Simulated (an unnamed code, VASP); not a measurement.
# Cross-check of GeCl2 between VASP and the unnamed code, part 3 of 3

Wanted: the spread between two codes on one cell, functional and k mesh. The cell is generated by rule, not measured, and may not be a known phase. The cell is taken from a series of runs on this material, whose earlier steps may have relaxed, scaled, displaced or heated it; both programs get it as it stands.

VASP 6.6.1 and the unnamed code.

So far: Starting point; VASP: relaxation of cell and atoms, r2SCAN, pair 1; the unnamed code: relaxation of cell and atoms, r2SCAN, pair 1; Comparison; VASP: relaxation of cell and atoms, r2SCAN, pair 2; the unnamed code: relaxation of cell and atoms, r2SCAN, pair 2.

**8. VASP: relaxation of cell and atoms, r2SCAN, pair 3**

Level of this step: r2SCAN; plane waves and PAW (Ge_d, Cl); invented cell (VASP).

The relaxed volume is the usual yardstick between codes: in a stiff, nearly cubic crystal its relative difference is about their pressure difference at one cell divided by the bulk modulus. Its start cell is another than that of the pair before, and may be another structure of the material.

The input, INCAR:

```
SYSTEM = GeCl2
PREC = Accurate
ENCUT = 550
EDIFF = 1E-07
NELM = 120
ISMEAR = 0
SIGMA = 0.01
LREAL = .FALSE.
ALGO = Normal
METAGGA = R2SCAN
LASPH = .TRUE.
NBANDS = 34
LORBIT = 11
LWAVE = .FALSE.
LCHARG = .FALSE.
ISIF = 3
IBRION = 2
NSW = 80
EDIFFG = -0.005
GGA_COMPAT = .FALSE.
NELMIN = 4
EFERMI = MIDGAP
LMIXTAU = .TRUE.
KPAR = 2
```

The input, POSCAR:

```
GeCl2
1.0
    3.8157140000      0.0000000000      0.0000000000
    0.0000000000      6.8819420000      0.0000000000
    0.0000000000      0.0000000000      6.6449840000
Ge Cl
2 4
Direct
    0.0000000000      0.7228076029      0.0374985102
    0.5000000000      0.2771922518      0.5374983597
    0.0000000000      0.4387960550      0.2160241469
    0.0000000000      0.1314660891      0.7335921351
    0.5000000000      0.5612039450      0.7160241469
    0.5000000000      0.8685337656      0.2335921351
```

The input, KPOINTS:

```
Automatic mesh
0
Gamma
6 4 4
0 0 0
```

PAW data sets: Ge_d and Cl (PBE family, release 64).

Launch:

```bash
$ mpirun -np 2 vasp_std
```

Numbers of over 12 decimals in the logs are rounded to 6 here.

Log:

```text
[... set-up lines as in an earlier step ...]
 entering main loop
       N       E                     dE             d eps       ncg     rms          rms(c)
DAV:   1     0.593087487527E+03    0.59309E+03   -0.27346E+04  3086   0.290E+03
DAV:   2     0.512771530355E+02   -0.54181E+03   -0.52768E+03  2728   0.814E+02
DAV:   3    -0.604091695309E+02   -0.11169E+03   -0.10972E+03  2940   0.205E+02
DAV:   4    -0.675977576360E+02   -0.71886E+01   -0.71491E+01  2912   0.643E+01
[...]
DAV:  20    -0.568777339312E+02   -0.17598E-04   -0.42491E-06  2160   0.181E-02    0.329E-03
DAV:  21    -0.568777364130E+02   -0.24817E-05   -0.96822E-07  2464   0.864E-03    0.128E-03
DAV:  22    -0.568777364936E+02   -0.80639E-07   -0.79619E-08  1848   0.255E-03
   1 F= -.56877736E+02 E0= -.56877736E+02  d E =-.568777E+02
[... from here on, the cycles between the ionic steps are left out ...]
   2 F= -.56877816E+02 E0= -.56877816E+02  d E =-.798702E-04
   3 F= -.56877820E+02 E0= -.56877820E+02  d E =-.834969E-04
   4 F= -.56877831E+02 E0= -.56877831E+02  d E =-.109573E-04
   5 F= -.56877838E+02 E0= -.56877838E+02  d E =-.181854E-04
   6 F= -.56877848E+02 E0= -.56877848E+02  d E =-.100804E-04
   7 F= -.56877864E+02 E0= -.56877864E+02  d E =-.259277E-04
[...]
reached required accuracy - stopping structural energy minimisation
```

Hardware: 2 MPI ranks of AMD EPYC 9R14 (Zen 4), shared host.

From OUTCAR (step 8):

```text
  Total        0.0097662     -0.0102248     -0.0103983      0.0000000      0.0000000      0.0000000
  in kB        0.0900023     -0.0942281     -0.0958273      0.0000000      0.0000000      0.0000000
  external PRESSURE =      -0.0333510 kB  Pullay stress =       0.0000000 kB

 POSITION                                       TOTAL-FORCE (eV/Angst)
 -----------------------------------------------------------------------------------
      0.00000      4.96928      0.24733         0.000000      0.001601      0.000903
      1.90576      1.90609      3.56443         0.000000     -0.001601      0.000903
      0.00000      3.01439      1.43377         0.000000     -0.002458     -0.000536
      0.00000      0.90294      4.86762         0.000000      0.000080     -0.000368
      1.90576      3.86098      4.75088         0.000000      0.002458     -0.000536
      1.90576      5.97243      1.55052         0.000000     -0.000080     -0.000368
 -----------------------------------------------------------------------------------
    total drift:                                0.000000     -0.000170      0.009713

  FREE ENERGIE OF THE ION-ELECTRON SYSTEM (eV)
  ---------------------------------------------------
  free  energy   TOTEN  =       -56.8778641036 eV

  energy  without entropy=      -56.8778641036  energy(sigma->0) =      -56.87786410

[... 1 part as in an earlier step ...]

[... 3 further parts left out ...]
[key lines of the parts left out:]
E-fermi :   1.8076
```

**9. The unnamed code: relaxation of cell and atoms, r2SCAN, pair 3**

The same cell, functional and mesh now go to the unnamed code, which takes its cutoff from its data sets.

The cell is taken from a series of runs on this material, whose earlier steps may have relaxed, scaled, displaced or heated it; both programs get it as it stands.

The input, input.yaml:

```yaml
crystal:
  lattice:
    - [3.8157138705, 0.0, 0.0]
    - [0.0, 6.8819418847, 0.0]
    - [0.0, 0.0, 6.644983588]
  atoms:
    - { symbol: Ge, position: [0.0, 0.722807682, 0.0374984421] }
    - { symbol: Ge, position: [0.5, 0.277192318, 0.5374984421] }
    - { symbol: Cl, position: [0.0, 0.4387960091, 0.2160241743] }
    - { symbol: Cl, position: [0.0, 0.131466156, 0.7335921091] }
    - { symbol: Cl, position: [0.5, 0.5612039909, 0.7160241743] }
    - { symbol: Cl, position: [0.5, 0.868533844, 0.2335921091] }
kpoints:
  mp_grid: { grid: [6, 4, 4] }
hamiltonian:
  xc: r2scan
scf:
  occupations: { method: fixed }
output:
  forces: true
  stress: true
  eigenvalues: true
relax:
  adjacent_minimum: "off"
  f_tol: 0.001
  max_steps: 60
  cell: { stress_tol: 0.01 }
```

Launch:

```bash
$ dft run input.yaml --threads 8 --pin off --max-ram 14336MiB --backend cpu --events-out ev --progress --plain --runs-dir out
```

Log:

```text
[...]
Crystal: 6 atoms, lattice volume = 174.494 Å³
Basis set: ecut = 500 eV, 4421 PW (Γ), exchange–correlation on 120×216×200 points (64 copies of the dense FFT grid, shifted against one another)
Bands: 34, of which v1, the nominal top of the filled ones, is band 28 counted from 1 (27 counted from 0)
Symmetry: 4 space group operations
[...]
cell:  # Å, volume = 174.5065 Å³
    - [3.815976, 0.0, 0.0]
    - [0.0, 6.881826, 0.0]
    - [0.0, 0.0, 6.645113]
  atoms:
    - { symbol: Ge, position: [0, 0.722795, 0.037542] }
    - { symbol: Ge, position: [0.5, 0.277205, 0.537542] }
    - { symbol: Cl, position: [0, 0.438770, 0.216055] }
    - { symbol: Cl, position: [0, 0.131469, 0.733518] }
    - { symbol: Cl, position: [0.5, 0.561230, 0.716055] }
    - { symbol: Cl, position: [0.5, 0.868531, 0.233518] }
[key lines of the parts left out:]
SCF converged after 6 iterations
Free energy (F): -12944.911359 eV
Fermi energy:    2.064521 eV
P = ⅓ Tr σ = 0.0004 GPa (0.004 kbar)
```

Wall time 30 s (8 threads of Arm Neoverse N1, shared host); peak memory 1 GiB.

**10. Comparison**

Compared:

```
                                         quantity  unnamed   VASP  difference
                                      volume (Å³)  174.51  173.85     +0.38 %
edge a after relaxation, in the typed setting (Å)   3.816   3.812     +0.12 %
edge b after relaxation, in the typed setting (Å)   6.882   6.875     +0.09 %
edge c after relaxation, in the typed setting (Å)   6.645   6.634     +0.16 %
```

**11. Outcome**

```json
{
  "difference in volume (relaxation of cell and atoms, r2SCAN, pair 1)": "0.27 %",
  "difference in volume (relaxation of cell and atoms, r2SCAN, pair 2)": "0.26 %",
  "difference in volume (relaxation of cell and atoms, r2SCAN, pair 3)": "0.38 %"
}
```

What this shows: The difference in volume is 0.38 % (relaxation of cell and atoms, r2SCAN, pair 3), within the 1.2 % picked in this series as the mark of a large difference, as far as the stopping tolerances let one tell. 1 further pair of this series is not shown here. How closely two codes agree says nothing of how well the functional describes the real material.

[Lines on the potential files, build, host, timing and source positions are cut from VASP's logs without a mark.]

[Logs are printed without paths, hosts, clocks, repeated set-up lines and the standing remarks that a program may print on its own settings, such as how far it seeks lower states.]

[Hosts, paths, dates, database ids (printed as entryN), source tags and the programs' standing remarks are cut or masked in the printed files.]

[VASP runs that did not converge can be left out without a line of their own.]
